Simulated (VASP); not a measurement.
Output of a VASP run:

OSZICAR:
```
       N       E                     dE             d eps       ncg     rms          rms(c)
DAV:   1     0.193270023241E+03    0.19327E+03   -0.13284E+04   576   0.193E+03
DAV:   2     0.973125161358E+01   -0.18354E+03   -0.18180E+03   582   0.403E+02
DAV:   3    -0.794480667413E+01   -0.17676E+02   -0.17601E+02   630   0.141E+02
DAV:   4    -0.851063916089E+01   -0.56583E+00   -0.56486E+00   656   0.278E+01
DAV:   5    -0.853198891183E+01   -0.21350E-01   -0.21349E-01   792   0.480E+00    0.331E+00
DAV:   6    -0.845926728268E+01    0.72722E-01   -0.44956E-02   714   0.312E+00    0.188E+00
DAV:   7    -0.842327498320E+01    0.35992E-01   -0.64735E-02   634   0.298E+00    0.175E-01
DAV:   8    -0.842433121710E+01   -0.10562E-02   -0.71592E-03   614   0.113E+00    0.656E-02
DAV:   9    -0.842461513364E+01   -0.28392E-03   -0.40083E-04   714   0.149E-01    0.147E-02
DAV:  10    -0.842462058564E+01   -0.54520E-05   -0.18858E-05   738   0.458E-02    0.583E-03
DAV:  11    -0.842462239782E+01   -0.18122E-05   -0.30120E-06   460   0.126E-02    0.139E-03
DAV:  12    -0.842462245368E+01   -0.55857E-07   -0.15278E-07   312   0.633E-03
   1 F= -.84246225E+01 E0= -.84243612E+01  d E =-.842462E+01
       N       E                     dE             d eps       ncg     rms          rms(c)
DAV:   1    -0.873785042629E+01   -0.31323E+00   -0.71063E+00   636   0.482E+01    0.294E+00
DAV:   2    -0.849102709184E+01    0.24682E+00   -0.42695E-01   720   0.115E+01    0.133E+00
DAV:   3    -0.843200875447E+01    0.59018E-01   -0.18870E-01   748   0.722E+00    0.186E-01
DAV:   4    -0.842904703676E+01    0.29617E-02   -0.83294E-03   702   0.122E+00    0.563E-02
DAV:   5    -0.842877602930E+01    0.27101E-03   -0.38913E-04   738   0.280E-01    0.237E-02
DAV:   6    -0.842873516037E+01    0.40869E-04   -0.55029E-05   592   0.101E-01    0.722E-03
DAV:   7    -0.842873368460E+01    0.14758E-05   -0.22820E-06   522   0.126E-02    0.215E-03
DAV:   8    -0.842873438896E+01   -0.70436E-06   -0.89414E-07   432   0.905E-03
   2 F= -.84287344E+01 E0= -.84284732E+01  d E =-.411194E-02
       N       E                     dE             d eps       ncg     rms          rms(c)
DAV:   1    -0.845649633076E+01   -0.27763E-01   -0.58887E-01   636   0.132E+01    0.874E-01
DAV:   2    -0.843473355266E+01    0.21763E-01   -0.39433E-02   722   0.346E+00    0.389E-01
DAV:   3    -0.842980812615E+01    0.49254E-02   -0.15083E-02   746   0.204E+00    0.575E-02
DAV:   4    -0.842956901953E+01    0.23911E-03   -0.58998E-04   624   0.311E-01    0.144E-02
DAV:   5    -0.842955588063E+01    0.13139E-04   -0.29385E-05   732   0.564E-02    0.681E-03
DAV:   6    -0.842955512833E+01    0.75230E-06   -0.33300E-06   450   0.257E-02
   3 F= -.84295551E+01 E0= -.84292939E+01  d E =-.493267E-02
```

File OUTCAR:
```
------------------------ aborting loop because EDIFF is reached ----------------------------------------
  FORCE on cell =-STRESS in cart. coord.  units (eV):
  Direction    XX          YY          ZZ          XY          YZ          ZX
  --------------------------------------------------------------------------------------
  Total        0.0189586      0.0189586      0.0189586      0.0000000     -0.0000000     -0.0000000
  in kB        0.4347705      0.4347705      0.4347705      0.0000000     -0.0000000     -0.0000000
  external PRESSURE =       0.4347705 kB  Pullay stress =       0.0000000 kB
  volume of cell :       69.86
      direct lattice vectors                 reciprocal lattice vectors
     0.000000000  3.268956838  3.268956838    -0.152953993  0.152953993  0.152953993
     3.268956838  0.000000000  3.268956838     0.152953993 -0.152953993  0.152953993
     3.268956838  3.268956838  0.000000000     0.152953993  0.152953993 -0.152953993
 POSITION                                       TOTAL-FORCE (eV/Angst)
 -----------------------------------------------------------------------------------
      0.00000      0.00000      0.00000         0.000000      0.000000      0.000000
      1.63448      1.63448      1.63448        -0.000000     -0.000000     -0.000000
 -----------------------------------------------------------------------------------
    total drift:                                0.000000      0.000000      0.000000
  FREE ENERGIE OF THE ION-ELECTRON SYSTEM (eV)
  ---------------------------------------------------
  free  energy   TOTEN  =        -8.4295551283 eV

  energy  without entropy=       -8.4290327234  energy(sigma->0) =       -8.42929393

 reached required accuracy - stopping structural energy minimisation
```
(Selected blocks of OUTCAR.)

File POSCAR:
```
Sn
1
    0.0000000000     3.2445000000     3.2445000000
    3.2445000000     0.0000000000     3.2445000000
    3.2445000000     3.2445000000     0.0000000000
Sn
2
Direct
  0.0000000000   0.0000000000   0.0000000000
  0.2500000000   0.2500000000   0.2500000000
```

Write an INCAR and KPOINTS that could have produced this output.

This is not unique; one that fits is the input of the run itself, PBEsol GGA, plane waves, VASP's PBE PAW potentials (set 64).

KPOINTS:
```
Automatic
0
gamma
 6 6 6
```

### INCAR
```
SYSTEM = Sn
NELM = 100   ! most electronic steps
LREAL = .False.   ! projection in real space or not
ALGO = Normal
SIGMA = 0.05   ! width (eV)
NSW = 60   ! most ionic steps
PREC = Accurate
EDIFF = 1E-6
IBRION = 2   ! conjugate gradients
LMAXMIX = 4   ! l cut-off of mixed one-centre charges
ENCUT = 400
LCHARG = .False.
LASPH = .True.   ! aspherical one-centre terms
EDIFFG = -0.01
ISMEAR = 0
LWAVE = .False.
GGA = PS   ! PBEsol
ISIF = 3
```

POTCAR, in this order: Sn_d (PBE.64 set). Program: vasp_std.

Energy and stress use the plane-wave basis of the starting cell.

The compound is Sn in the diamond structure, grey tin, stable below 13 °C. This run relaxes it. Symmetry was kept, so distortions that lower it aren't found.
